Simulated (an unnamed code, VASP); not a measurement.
# Cross-check of SnS2 between VASP and the unnamed code

Aim: how closely do two programs agree when they are given the same cell, functional and k mesh? The cell is taken from a series of runs on this material, whose earlier steps may have relaxed, scaled, displaced or heated it; both programs get it as it stands.

Main program and level: unnamed code; plane waves, with VASP 6.6.1 beside it; PBE.

## 1. The structure

The cell holds 3 atoms: 1 Sn and 2 S. Its edges and angles: a = 3.795 Å, b = 3.795 Å, c = 30.000 Å, α = 90.0°, β = 90.0°, γ = 120.0°. Vacuum lies along c.

## 2. VASP: zone-centre phonons, PBE

Second derivatives magnify differences that forces hide, and they need a tight electronic threshold.

Lines of VASP's logs that name or quote its potential files are left out.

File INCAR:

```
SYSTEM = SnS2
PREC = Accurate
ENCUT = 500
EDIFF = 1E-08
NELM = 120
ISMEAR = 0
SIGMA = 0.01
LREAL = .FALSE.
ALGO = Normal
GGA = PE
NBANDS = 19
LORBIT = 11
LWAVE = .FALSE.
LCHARG = .FALSE.
ISIF = 2
IBRION = 8
LASPH = .TRUE.
GGA_COMPAT = .FALSE.
EFERMI = MIDGAP
NELMDL = -8
KPAR = 2
```

File POSCAR:

```
SnS2
1.0
    3.7954177182      0.0000000000      0.0000000000
   -1.8977088591      3.2869281619      0.0000000000
    0.0000000000      0.0000000000     30.0000000000
Sn S
1 2
Direct
    0.3333333333      0.6666666667      0.3333333333
    0.6666666666      0.3333333334      0.3868224280
    0.6666666666      0.3333333334      0.2798442386
```

File KPOINTS:

```
Automatic mesh
0
Gamma
9 9 1
0 0 0
```

PAW data sets: Sn_d and S (PBE family, release 64).

On the command line:

```bash
$ mpirun -np 2 vasp_std
```

Numbers of over 12 decimals in the logs are rounded to 6 here.

The log of the run:

```text
[banner, memory and clock lines left out]
running    2 mpi-ranks, on    1 nodes
 distrk:  each k-point on    1 cores,    2 groups
 distr:  one band on    1 cores,    1 groups

 POSCAR found type information on POSCAR SnS
 POSCAR found :  2 types and       3 ions
 LDA part: xc-table for (Slater+PW92), standard interpolation
 POSCAR, INCAR and KPOINTS ok, starting setup
 FFT: planning ... GRIDC
 FFT: planning ... GRID_SOFT
 FFT: planning ... GRID
 WAVECAR not read
 entering main loop
       N       E                     dE             d eps       ncg     rms          rms(c)
DAV:   1     0.178083620332E+03    0.17808E+03   -0.10365E+04   552   0.993E+02
DAV:   2     0.104341389380E+02   -0.16765E+03   -0.16493E+03   645   0.221E+02
DAV:   3    -0.121871504094E+02   -0.22621E+02   -0.22511E+02   583   0.901E+01
DAV:   4    -0.128411801491E+02   -0.65403E+00   -0.65297E+00   620   0.189E+01
DAV:   5    -0.128559544469E+02   -0.14774E-01   -0.14772E-01   667   0.292E+00
DAV:   6    -0.128564591345E+02   -0.50469E-03   -0.50469E-03   662   0.429E-01
DAV:   7    -0.128564644523E+02   -0.53177E-05   -0.53178E-05   700   0.448E-02
DAV:   8    -0.128564646390E+02   -0.18680E-06   -0.18670E-06   643   0.738E-03    0.687E+00
DAV:   9    -0.122017655624E+02    0.65470E+00   -0.16945E+00   699   0.115E+01    0.518E+00
DAV:  10    -0.121837505827E+02    0.18015E-01   -0.33174E-01   530   0.312E+00    0.130E+00
DAV:  11    -0.121804695353E+02    0.32810E-02   -0.35692E-02   559   0.162E+00    0.558E-01
DAV:  12    -0.121808693706E+02   -0.39984E-03   -0.37292E-03   545   0.428E-01    0.152E-01
DAV:  13    -0.121809854994E+02   -0.11613E-03   -0.39211E-04   700   0.152E-01    0.994E-02
DAV:  14    -0.121812513762E+02   -0.26588E-03   -0.16344E-04   498   0.754E-02    0.221E-02
[...]
DAV:  22    -0.121815582129E+02   -0.21594E-05   -0.71186E-08   517   0.957E-04    0.688E-04
DAV:  23    -0.121815593016E+02   -0.10887E-05   -0.49077E-08   486   0.716E-04    0.546E-04
DAV:  24    -0.121815595156E+02   -0.21403E-06   -0.10504E-08   495   0.350E-04    0.413E-05
DAV:  25    -0.121815595694E+02   -0.53783E-07   -0.17165E-09   487   0.174E-04    0.107E-04
DAV:  26    -0.121815596530E+02   -0.83538E-07   -0.70035E-10   429   0.112E-04    0.459E-05
DAV:  27    -0.121815596800E+02   -0.27075E-07    0.15140E-10   415   0.776E-05    0.230E-05
DAV:  28    -0.121815597046E+02   -0.24536E-07    0.20628E-10   339   0.486E-05    0.262E-05
DAV:  29    -0.121815597094E+02   -0.48626E-08    0.31562E-10   322   0.276E-05
   1 F= -.12181560E+02 E0= -.12181560E+02  d E =0.000000E+00
 Linear response reoptimize wavefunctions to high precision
DAV:   1    -0.121815597138E+02   -0.43246E-08    0.31307E-10   401   0.184E-05
DAV:   2    -0.121815597138E+02   -0.40018E-10    0.31824E-10   306   0.815E-06
 Linear response DOF=           4
 Linear response progress:
  Degree of freedom:   1/  4
       N       E                     dE             d eps       ncg     rms          rms(c)
RMM:   1    -0.207898100056E+00   -0.20790E+00    0.73068E-01  1822   0.136E+01
RMM:   2    -0.213020632021E+00   -0.51225E-02   -0.15464E-02  2757   0.956E-01    0.907E-02
RMM:   3    -0.212815351629E+00    0.20528E-03   -0.15143E-03  2992   0.262E-01    0.500E-02
RMM:   4    -0.212428610210E+00    0.38674E-03   -0.14517E-04  3065   0.922E-02    0.221E-02
RMM:   5    -0.212268660963E+00    0.15995E-03   -0.26556E-05  3032   0.373E-02    0.627E-03
RMM:   6    -0.212261390151E+00    0.72708E-05   -0.42525E-06  3330   0.152E-02    0.219E-03
RMM:   7    -0.212270541286E+00   -0.91511E-05   -0.79243E-07  3355   0.611E-03    0.351E-04
RMM:   8    -0.212273368557E+00   -0.28273E-05    0.16201E-07  3476   0.258E-03    0.106E-04
RMM:   9    -0.212274447777E+00   -0.10792E-05    0.27503E-07  3393   0.114E-03    0.428E-05
RMM:  10    -0.212274567268E+00   -0.11949E-06    0.14603E-07  3515   0.536E-04    0.263E-05
RMM:  11    -0.212274703749E+00   -0.13648E-06    0.10238E-07  3434   0.250E-04    0.148E-05
RMM:  12    -0.212274797875E+00   -0.94126E-07    0.54770E-08  3454   0.127E-04    0.401E-06
RMM:  13    -0.212274766488E+00    0.31386E-07    0.41901E-08  3471   0.623E-05    0.296E-06
RMM:  14    -0.212274772002E+00   -0.55133E-08    0.15956E-08  3373   0.324E-05    0.120E-06
 first order change of Fermi-energy  -0.23761E-04
 force on displaced ion       1 direction 1 :  -3.650  -0.000   0.000
 Linear response progress:
  Degree of freedom:   2/  4
       N       E                     dE             d eps       ncg     rms          rms(c)
RMM:   1    -0.236755319587E+00   -0.23676E+00    0.91053E-01   546   0.141E+01
RMM:   2    -0.240437950059E+00   -0.36826E-02   -0.17609E-02   809   0.980E-01    0.176E-01
RMM:   3    -0.239310981409E+00    0.11270E-02   -0.23591E-03   900   0.317E-01    0.103E-01
RMM:   4    -0.238536606656E+00    0.77437E-03   -0.43616E-04   882   0.139E-01    0.594E-02
RMM:   5    -0.237884326450E+00    0.65228E-03   -0.14695E-04   889   0.871E-02    0.242E-02
RMM:   6    -0.237787924855E+00    0.96402E-04   -0.26214E-05   962   0.353E-02    0.150E-02
RMM:   7    -0.237885454802E+00   -0.97530E-04   -0.32953E-06   887   0.155E-02    0.460E-03
RMM:   8    -0.237895028833E+00   -0.95740E-05   -0.10287E-06   917   0.551E-03    0.132E-03
RMM:   9    -0.237902578476E+00   -0.75496E-05   -0.80573E-08   941   0.227E-03    0.478E-04
RMM:  10    -0.237905580958E+00   -0.30025E-05    0.36493E-08   905   0.105E-03    0.170E-04
RMM:  11    -0.237907104733E+00   -0.15238E-05    0.62592E-08   929   0.575E-04    0.184E-04
RMM:  12    -0.237906359608E+00    0.74512E-06   -0.30840E-07   887   0.513E-04    0.122E-04
RMM:  13    -0.237905538628E+00    0.82098E-06   -0.19157E-07   893   0.280E-04    0.538E-05
RMM:  14    -0.237905620694E+00   -0.82067E-07    0.69011E-08   931   0.152E-04    0.267E-05
RMM:  15    -0.237905823486E+00   -0.20279E-06   -0.17574E-08   897   0.770E-05    0.203E-05
RMM:  16    -0.237905792793E+00    0.30693E-07    0.70367E-08   982   0.266E-05    0.748E-06
RMM:  17    -0.237905808458E+00   -0.15666E-07   -0.34423E-08   864   0.315E-05    0.372E-06
RMM:  18    -0.237905787489E+00    0.20970E-07    0.75123E-09   873   0.129E-05    0.400E-06
RMM:  19    -0.237905781064E+00    0.64252E-08    0.73693E-12   870   0.110E-05    0.101E-06
 first order change of Fermi-energy  -0.13620E-02
 force on displaced ion       1 direction 3 :   0.000  -0.000 -13.396
 Linear response progress:
  Degree of freedom:   3/  4
       N       E                     dE             d eps       ncg     rms          rms(c)
RMM:   1    -0.101623986810E+00   -0.10162E+00    0.10883E-02  3600   0.173E+00
RMM:   2    -0.100999071644E+00    0.62492E-03   -0.31429E-03  2753   0.341E-01    0.123E-01
RMM:   3    -0.101341652271E+00   -0.34258E-03   -0.29544E-04  3014   0.107E-01    0.586E-02
RMM:   4    -0.101739335926E+00   -0.39768E-03   -0.92250E-05  3029   0.529E-02    0.127E-02
RMM:   5    -0.101778790388E+00   -0.39454E-04   -0.57554E-06  3220   0.161E-02    0.526E-03
RMM:   6    -0.101771129410E+00    0.76610E-05   -0.68245E-07  3189   0.455E-03    0.246E-03
RMM:   7    -0.101788442000E+00   -0.17313E-04   -0.80281E-07  3057   0.227E-03    0.379E-04
RMM:   8    -0.101787520481E+00    0.92152E-06    0.24698E-07  3416   0.638E-04    0.138E-04
RMM:   9    -0.101786808955E+00    0.71153E-06   -0.15571E-08  3148   0.234E-04    0.467E-05
RMM:  10    -0.101787226854E+00   -0.41790E-06   -0.12977E-07  3486   0.849E-05    0.215E-05
RMM:  11    -0.101787471123E+00   -0.24427E-06    0.23085E-07  3234   0.363E-05    0.179E-05
RMM:  12    -0.101787438983E+00    0.32139E-07    0.23764E-07  3306   0.190E-05    0.307E-06
RMM:  13    -0.101787437097E+00    0.18862E-08   -0.46079E-08  3391   0.566E-06    0.104E-06
 first order change of Fermi-energy  -0.21607E-04
 force on displaced ion       2 direction 1 :   0.433   0.001  -0.001
 Linear response progress:
  Degree of freedom:   4/  4
       N       E                     dE             d eps       ncg     rms          rms(c)
RMM:   1    -0.139607429813E+00   -0.13961E+00    0.47568E-03  1019   0.179E+00
RMM:   2    -0.136992060120E+00    0.26154E-02   -0.44197E-03   876   0.352E-01    0.157E-01
RMM:   3    -0.136759757236E+00    0.23230E-03   -0.45460E-04   910   0.116E-01    0.742E-02
RMM:   4    -0.136719156984E+00    0.40600E-04   -0.15682E-04   900   0.620E-02    0.446E-02
RMM:   5    -0.136720641238E+00   -0.14843E-05   -0.33042E-05   916   0.309E-02    0.145E-02
RMM:   6    -0.136731018163E+00   -0.10377E-04   -0.31589E-06   937   0.109E-02    0.532E-03
RMM:   7    -0.136729737782E+00    0.12804E-05   -0.86462E-07   877   0.498E-03    0.106E-03
RMM:   8    -0.136731870364E+00   -0.21326E-05   -0.20361E-07   912   0.182E-03    0.873E-04
RMM:   9    -0.136733587462E+00   -0.17171E-05   -0.60762E-07   858   0.961E-04    0.274E-04
RMM:  10    -0.136734607825E+00   -0.10204E-05   -0.15260E-06   943   0.511E-04    0.190E-04
RMM:  11    -0.136736742290E+00   -0.21345E-05   -0.51276E-07   927   0.660E-04    0.102E-04
RMM:  12    -0.136737392650E+00   -0.65036E-06    0.12280E-06   959   0.212E-04    0.496E-05
RMM:  13    -0.136737882386E+00   -0.48974E-06   -0.20335E-07   914   0.172E-04    0.244E-05
RMM:  14    -0.136738031290E+00   -0.14890E-06    0.13645E-07   934   0.145E-04    0.177E-05
RMM:  15    -0.136738041038E+00   -0.97474E-08   -0.11058E-07   951   0.806E-05    0.826E-06
RMM:  16    -0.136738080574E+00   -0.39536E-07   -0.19387E-07   919   0.537E-05    0.482E-06
RMM:  17    -0.136738102515E+00   -0.21941E-07   -0.54899E-08   947   0.292E-05    0.276E-06
RMM:  18    -0.136738116911E+00   -0.14396E-07    0.15506E-08   886   0.223E-05    0.156E-06
RMM:  19    -0.136738118143E+00   -0.12326E-08    0.23891E-08   935   0.114E-05    0.138E-06
 first order change of Fermi-energy   0.16908E+00
 force on displaced ion       2 direction 3 :  -0.000  -0.000 -10.080
 Linear response finished
```

Hardware: 2 MPI ranks of Intel Xeon 6975P-C (Granite Rapids), shared host.

From OUTCAR (step 2):

```text
ion  position               nearest neighbor table
   1  0.333  0.667  0.333-   3 2.72   2 2.72   3 2.72   2 2.72   3 2.72   2 2.72
   2  0.667  0.333  0.387-   1 2.72   1 2.72   1 2.72
   3  0.667  0.333  0.280-   1 2.72   1 2.72   1 2.72

  LATTYP: Found a hexagonal cell.
 ALAT       =     3.7954177182
 C/A-ratio  =     7.9042683118

 Subroutine GETGRP returns: Found 12 space group operations
 (whereof  6 operations were pure point group operations)

The static configuration has the point symmetry C_3v.
 The point group associated with its full space group is D_3h.

 Found     12 irreducible k-points:

   k-points           NKPTS =     12   k-points in BZ     NKDIM =     12   number of bands    NBANDS=     19

   dimension x,y,z NGX =    28 NGY =   28 NGZ =  224
   dimension x,y,z NGXF=    56 NGYF=   56 NGZF=  448

   ENCUT  =  500.0 eV  36.75 Ry    6.06 a.u.   6.92  6.92 54.70*2*pi/ulx,y,z

   NELECT =      26.0000    total number of electrons

 k-points in reciprocal lattice and weights: Automatic mesh
   0.00000000  0.00000000  0.00000000       0.012
   0.11111111 -0.00000000  0.00000000       0.074
   0.22222222 -0.00000000  0.00000000       0.074
   0.33333333  0.00000000  0.00000000       0.074
   0.44444444 -0.00000000  0.00000000       0.074
   0.11111111  0.11111111  0.00000000       0.074
   0.22222222  0.11111111  0.00000000       0.148
   0.33333333  0.11111111  0.00000000       0.148
   0.44444444  0.11111111  0.00000000       0.074
   0.22222222  0.22222222  0.00000000       0.074
   0.33333333  0.22222222  0.00000000       0.148
   0.33333333  0.33333333  0.00000000       0.025

 average (electrostatic) potential at core
       1-111.4802       2 -95.1119       3 -95.1119

  Total       -3.4363641     -3.4363641     -0.0483490      0.0000000      0.0000000     -0.0000000
  in kB      -14.7108817    -14.7108817     -0.2069794      0.0000000      0.0000000     -0.0000000
  external PRESSURE =      -9.8762476 kB  Pullay stress =       0.0000000 kB

  energy-cutoff  :      500.00
  volume of cell :      374.26
      direct lattice vectors                 reciprocal lattice vectors
     3.795417718  0.000000000  0.000000000     0.263475610  0.152117715  0.000000000
    -1.897708859  3.286928162  0.000000000     0.000000000  0.304235429  0.000000000
     0.000000000  0.000000000 30.000000000     0.000000000  0.000000000  0.033333333

 POSITION                                       TOTAL-FORCE (eV/Angst)
 -----------------------------------------------------------------------------------
     -0.00000      2.19129     10.00000        -0.000000      0.000000      0.000000
      1.89771      1.09564     11.60467         0.000000      0.000000     -0.007005
      1.89771      1.09564      8.39533         0.000000      0.000000      0.007005
 -----------------------------------------------------------------------------------
    total drift:                                0.000001     -0.000000      0.000048

 Eigenvectors and eigenvalues of the dynamical matrix
 ----------------------------------------------------

   1 f  =   10.119086 THz    63.580095 2PiTHz  337.536392 cm-1    41.849160 meV
             X         Y         Z           dx          dy          dz
     -0.000000  2.191285 10.000000     0.000000   -0.000000    0.000000
      1.897709  1.095643 11.604673    -0.000000    0.000000   -0.707107
      1.897709  1.095643  8.395327    -0.000000    0.000000    0.707107

   2 f  =    8.878905 THz    55.787805 2PiTHz  296.168388 cm-1    36.720184 meV
             X         Y         Z           dx          dy          dz
     -0.000000  2.191285 10.000000     0.000000   -0.000000    0.591468
      1.897709  1.095643 11.604673    -0.000000    0.000000   -0.570160
      1.897709  1.095643  8.395327    -0.000000   -0.000000   -0.570160

   3 f  =    4.628217 THz    29.079945 2PiTHz  154.380701 cm-1    19.140759 meV
             X         Y         Z           dx          dy          dz
     -0.000000  2.191285 10.000000    -0.592320   -0.000002    0.000000
      1.897709  1.095643 11.604673     0.569718    0.000001   -0.000000
      1.897709  1.095643  8.395327     0.569718    0.000001   -0.000000

   4 f  =    4.628217 THz    29.079945 2PiTHz  154.380701 cm-1    19.140759 meV
             X         Y         Z           dx          dy          dz
     -0.000000  2.191285 10.000000     0.000002   -0.592320   -0.000000
      1.897709  1.095643 11.604673    -0.000001    0.569718   -0.000000
      1.897709  1.095643  8.395327    -0.000001    0.569718   -0.000000

   5 f/i=    0.000449 THz     0.002820 2PiTHz    0.014968 cm-1     0.001856 meV
             X         Y         Z           dx          dy          dz
     -0.000000  2.191285 10.000000    -0.794385    0.134569   -0.000000
      1.897709  1.095643 11.604673    -0.412951    0.069954   -0.000000
      1.897709  1.095643  8.395327    -0.412951    0.069954   -0.000000

   6 f/i=    0.000449 THz     0.002820 2PiTHz    0.014968 cm-1     0.001856 meV
             X         Y         Z           dx          dy          dz
     -0.000000  2.191285 10.000000     0.134569    0.794385   -0.000000
      1.897709  1.095643 11.604673     0.069954    0.412951   -0.000000
      1.897709  1.095643  8.395327     0.069954    0.412951   -0.000000

   7 f/i=    0.008524 THz     0.053558 2PiTHz    0.284331 cm-1     0.035253 meV
             X         Y         Z           dx          dy          dz
     -0.000000  2.191285 10.000000     0.000000    0.000000    0.806328
      1.897709  1.095643 11.604673     0.000000    0.000000    0.418231
      1.897709  1.095643  8.395327     0.000000    0.000000    0.418231

   8 f/i=    4.528526 THz    28.453569 2PiTHz  151.055374 cm-1    18.728471 meV
             X         Y         Z           dx          dy          dz
     -0.000000  2.191285 10.000000    -0.000000   -0.000000    0.000000
      1.897709  1.095643 11.604673    -0.000002   -0.707107    0.000000
      1.897709  1.095643  8.395327     0.000002    0.707107    0.000000

   9 f/i=    4.528526 THz    28.453569 2PiTHz  151.055374 cm-1    18.728471 meV
             X         Y         Z           dx          dy          dz
     -0.000000  2.191285 10.000000     0.000000    0.000000   -0.000000
      1.897709  1.095643 11.604673     0.707107   -0.000002    0.000000
      1.897709  1.095643  8.395327    -0.707107    0.000002   -0.000000

 ELASTIC MODULI CONTR FROM IONIC RELAXATION (kBar)
 Direction    XX          YY          ZZ          XY          YZ          ZX
 --------------------------------------------------------------------------------
 XX          -2.2918      1.5012    -10.8119      0.0000     -0.0000     -0.0000
 YY           1.5012     -2.2918    -10.8119     -0.0000     -0.0000      0.0000
 ZZ         -10.8119    -10.8119   -295.7446     -0.0000     -0.0000      0.0000
 XY           0.0000     -0.0000     -0.0000     -1.8965      0.0000     -0.0000
 YZ          -0.0000      0.0000     -0.0000      0.0000      0.0000      0.0000
 ZX          -0.0000      0.0000      0.0000     -0.0000      0.0000     -0.0000
 --------------------------------------------------------------------------------
```

[end of part 1 of 2]

[Lines on the potential files, build, host, timing and source positions are cut from VASP's logs without a mark.]

[Logs are printed without paths, hosts, clocks, repeated set-up lines and the standing remarks that a program may print on its own settings, such as how far it seeks lower states.]

[Hosts, paths, dates, database ids (printed as entryN), source tags and the programs' standing remarks are cut or masked in the printed files.]

[VASP runs that did not converge can be left out without a line of their own.]
